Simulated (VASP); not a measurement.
Given:

```
CELL_PARAMETERS angstrom
      0.00000     3.03069     3.03069
      3.03069     0.00000     3.03069
      3.03069     3.03069     0.00000
ATOMIC_POSITIONS crystal
  Cd 0.00000 0.00000 0.00000
  Se 0.25000 0.25000 0.25000
```

Computed with PBE GGA with D3 dispersion (Becke-Johnson damping), VASP's PBE PAW potentials (set 64) (plane waves; VASP). Settings: 520 eV cut-off, 8×8×8 Γ-centred mesh, Gaussian smearing of 0.050 eV, potentials Cd Se.

**Question.** The job: CdSe (zinc blende), 2 atoms, PBE-D3(BJ), static run, 520 eV, 8×8×8 Γ-centred mesh. Roughly how much core time does it take on a busy server core?

**Answer.** About 10 core-seconds (one run on a shared machine, a rough figure). It had 29 irreducible k-points, 13 bands, up to 1524 plane waves and 14 electronic steps.

The compound is CdSe in the zinc blende structure, whereas wurtzite is the usual form. This cell is one point of a volume scan, at 0.97 of the reference volume.
